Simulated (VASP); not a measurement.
Level of theory: optB88-vdW, VASP's PBE PAW potentials (set 64) (plane waves; VASP 6.6.1).

Input for VASP

### INCAR
```
SYSTEM = EuS
PREC = Accurate
ENCUT = 520
EDIFF = 1E-7
NELM = 100
ALGO = Normal
LREAL = .FALSE.
LASPH = .TRUE.
ISMEAR = 0
SIGMA = 0.05
GGA = BO
PARAM1 = 0.1833333333
PARAM2 = 0.22
LUSE_VDW = .TRUE.
AGGAC = 0.0
LMAXMIX = 6
LWAVE = .FALSE.
LCHARG = .FALSE.
ISIF = 2
```

### KPOINTS
```
Automatic mesh
0
Gamma
8 8 8
0 0 0
```

### POSCAR
```
EuS
1
    0.0000000000     2.8954729446     2.8954729446
    2.8954729446     0.0000000000     2.8954729446
    2.8954729446     2.8954729446     0.0000000000
Eu S
1 1
Direct
  0.0000000000   0.0000000000   0.0000000000
  0.5000000000   0.5000000000   0.5000000000
```

POTCAR, in this order: Eu_2 S (PBE.64 set). Program: vasp_std.

Output

### OUTCAR
```
 ion  position               nearest neighbor table
   1  0.000  0.000  0.000-   2 2.90   2 2.90   2 2.90   2 2.90   2 2.90   2 2.90
   2  0.500  0.500  0.500-   1 2.90   1 2.90   1 2.90   1 2.90   1 2.90   1 2.90
  LATTYP: Found a face centered cubic cell.
 ALAT       =     5.7909458892
 Subroutine PRICEL returns:
 Original cell was already a primitive cell.
 Subroutine GETGRP returns: Found 48 space group operations
The static configuration has the point symmetry O_h .
The dynamic configuration has the point symmetry O_h .
 Subroutine INISYM returns: Found 48 space group operations
 Subroutine IBZKPT returns following result:
 Found     29 irreducible k-points:

 Following reciprocal coordinates:
            Coordinates               Weight
  0.000000  0.000000  0.000000      1.000000
  0.125000  0.000000  0.000000      8.000000
  0.250000  0.000000  0.000000      8.000000
  0.375000  0.000000  0.000000      8.000000
  0.500000  0.000000  0.000000      4.000000
  0.125000  0.125000  0.000000      6.000000
  0.250000  0.125000  0.000000     24.000000
  0.375000  0.125000  0.000000     24.000000
  0.500000  0.125000  0.000000     24.000000
 -0.375000  0.125000  0.000000     24.000000
 -0.250000  0.125000  0.000000     24.000000
 -0.125000  0.125000  0.000000     12.000000
  0.250000  0.250000  0.000000      6.000000
  0.375000  0.250000  0.000000     24.000000
  0.500000  0.250000  0.000000     24.000000
 -0.375000  0.250000  0.000000     24.000000
 -0.250000  0.250000  0.000000     12.000000
  0.375000  0.375000  0.000000      6.000000
  0.500000  0.375000  0.000000     24.000000
 -0.375000  0.375000  0.000000     12.000000
  0.500000  0.500000  0.000000      3.000000
  0.375000  0.250000  0.125000     24.000000
  0.500000  0.250000  0.125000     48.000000
 -0.375000  0.250000  0.125000     24.000000
  0.500000  0.375000  0.125000     24.000000
 -0.375000  0.375000  0.125000     48.000000
 -0.250000  0.375000  0.125000     24.000000
 -0.375000  0.500000  0.125000     12.000000
 -0.250000  0.500000  0.250000      6.000000
   k-points           NKPTS =     29   k-points in BZ     NKDIM =     29   number of bands    NBANDS=     11
   number of dos      NEDOS =    301   number of ions     NIONS =      2
   total plane-waves  NPLWV =  27000
   dimension x,y,z NGX =    30 NGY =   30 NGZ =   30
   dimension x,y,z NGXF=    60 NGYF=   60 NGZF=   60
   ions per type =               1   1
   PREC   = accura    normal or accurate (medium, high low for compatibility)
   ISTART =      0    job   : 0-new  1-cont  2-samecut
   ICHARG =      2    charge: 1-file 2-atom 10-const
   ISPIN  =      1    spin polarized calculation?
   LNONCOLLINEAR =      F non collinear calculations
   LSORBIT =      F    spin-orbit coupling
   INIWAV =      1    electr: 0-lowe 1-rand  2-diag
   ENCUT  =  520.0 eV  38.22 Ry    6.18 a.u.   7.61  7.61  7.61*2*pi/ulx,y,z
   NELM   =    100;   NELMIN=  2; NELMDL= -5     # of ELM steps
   EDIFF  = 0.1E-06   stopping-criterion for ELM
   LREAL  =      F    real-space projection
   NLSPLINE    = F    spline interpolate recip. space projectors
   LMAXMIX     =    6 max onsite mixed and CHGCAR
   VOSKOWN=      0    Vosko Wilk Nusair interpolation
   EDIFFG = 0.1E-05   stopping-criterion for IOM
   NSW    =      0    number of steps for IOM
   NBLOCK =      1;   KBLOCK =      1    inner block; outer block
   IBRION =     -1    ionic relax: 0-MD 1-quasi-New 2-CG
   NFREE  =      0    steps in history (QN), initial steepest desc. (CG)
   ISIF   =      2    stress and relaxation
   ISYM   =      2    0-nonsym 1-usesym 2-fastsym
   TEIN   =    0.0    initial temperature
   TEBEG  =    0.0;   TEEND  =   0.0 temperature during run
   SMASS  =  -3.00    Nose mass-parameter (am)
...
```

OSZICAR:
```
       N       E                     dE             d eps       ncg     rms          rms(c)
DAV:   1     0.785899773704E+02    0.78590E+02   -0.58874E+03   654   0.112E+03
DAV:   2    -0.810624128775E+00   -0.79401E+02   -0.75687E+02   957   0.289E+02
DAV:   3    -0.710846584094E+01   -0.62978E+01   -0.62278E+01  1031   0.660E+01
DAV:   4    -0.721347377888E+01   -0.10501E+00   -0.10485E+00  1068   0.768E+00
DAV:   5    -0.721429917118E+01   -0.82539E-03   -0.82446E-03   965   0.620E-01    0.148E+01
DAV:   6    -0.685421895038E+01    0.36008E+00   -0.11094E+00  1020   0.622E+00    0.104E+01
DAV:   7    -0.686323053428E+01   -0.90116E-02   -0.20031E-01  1105   0.298E+00    0.369E+00
DAV:   8    -0.686380364139E+01   -0.57311E-03   -0.28356E-02   993   0.119E+00    0.207E-01
DAV:   9    -0.686393949146E+01   -0.13585E-03   -0.91177E-04   842   0.261E-01    0.113E-01
DAV:  10    -0.686414305810E+01   -0.20357E-03   -0.43308E-04   836   0.137E-01    0.881E-02
DAV:  11    -0.686413914930E+01    0.39088E-05   -0.11567E-04   998   0.790E-02    0.115E-02
DAV:  12    -0.686414032180E+01   -0.11725E-05   -0.44258E-06   845   0.174E-02    0.125E-02
DAV:  13    -0.686414051677E+01   -0.19498E-06   -0.42613E-07   881   0.623E-03    0.480E-03
DAV:  14    -0.686414052618E+01   -0.94107E-08   -0.10292E-07   629   0.293E-03
   1 F= -.68641405E+01 E0= -.68641405E+01  d E =-.100973E-16
```

**OUTCAR**
```
------------------------ aborting loop because EDIFF is reached ----------------------------------------
  FORCE on cell =-STRESS in cart. coord.  units (eV):
  Direction    XX          YY          ZZ          XY          YZ          ZX
  --------------------------------------------------------------------------------------
  Total        0.6192454      0.6192454      0.6192454      0.0000000     -0.0000000      0.0000000
  in kB       20.4354784     20.4354784     20.4354784      0.0000000     -0.0000000      0.0000000
  external PRESSURE =      20.4354784 kB  Pullay stress =       0.0000000 kB
  volume of cell :       48.55
      direct lattice vectors                 reciprocal lattice vectors
     0.000000000  2.895472945  2.895472945    -0.172683361  0.172683361  0.172683361
     2.895472945  0.000000000  2.895472945     0.172683361 -0.172683361  0.172683361
     2.895472945  2.895472945  0.000000000     0.172683361  0.172683361 -0.172683361
  FREE ENERGIE OF THE ION-ELECTRON SYSTEM (eV)
  ---------------------------------------------------
  free  energy   TOTEN  =        -6.8641405262 eV

  energy  without entropy=       -6.8641405262  energy(sigma->0) =       -6.86414053
```
(Selected blocks of OUTCAR.)

**OUTCAR**
```
 val. band max:        2.1124698459   @ k =   0.0000   0.0000   0.0000

 cond. band min:       4.0119626137   @ k =   0.5000   0.5000   0.0000


 Fermi energy:         2.3882706458

 k-point     1 :       0.0000    0.0000    0.0000
  band No.  band energies     occupation
      1     -13.8553      2.00000
      2     -13.8553      2.00000
      3     -13.8553      2.00000
      4      -9.0680      2.00000
      5       2.1125      2.00000
      6       2.1125      2.00000
      7       2.1125      2.00000
      8       6.1303      0.00000
      9       6.1303      0.00000
     10       6.1303      0.00000
     11       6.3388      0.00000

 k-point     2 :       0.1250    0.0000    0.0000
  band No.  band energies     occupation
      1     -13.9598      2.00000
      2     -13.8608      2.00000
      3     -13.8608      2.00000
      4      -8.8886      2.00000
      5       1.4764      2.00000
      6       1.8161      2.00000
      7       1.8161      2.00000
      8       6.1741      0.00000
      9       6.4237      0.00000
     10       6.4237      0.00000
     11       7.1105      0.00000

 k-point     3 :       0.2500    0.0000    0.0000
  band No.  band energies     occupation
      1     -14.1898      2.00000
      2     -13.8737      2.00000
      3     -13.8737      2.00000
      4      -8.4644      2.00000
      5       0.3555      2.00000
      6       1.2563      2.00000
      7       1.2563      2.00000
      8       6.4322      0.00000
      9       7.2236      0.00000
     10       7.2236      0.00000
     11       8.6109      0.00000

 k-point     4 :       0.3750    0.0000    0.0000
  band No.  band energies     occupation
      1     -14.3953      2.00000
      2     -13.8866      2.00000
      3     -13.8866      2.00000
      4      -8.0403      2.00000
      5      -0.5293      2.00000
      6       0.8194      2.00000
      7       0.8194      2.00000
      8       7.1339      0.00000
      9       8.3914      0.00000
...
```

The 4f electrons are frozen in the core of the lanthanide potential, so 4f levels, which can set the real gap, and their magnetism are missing.

The compound is EuS in the rock salt structure. This cell is one point of a volume scan, at 0.97 of the reference volume.
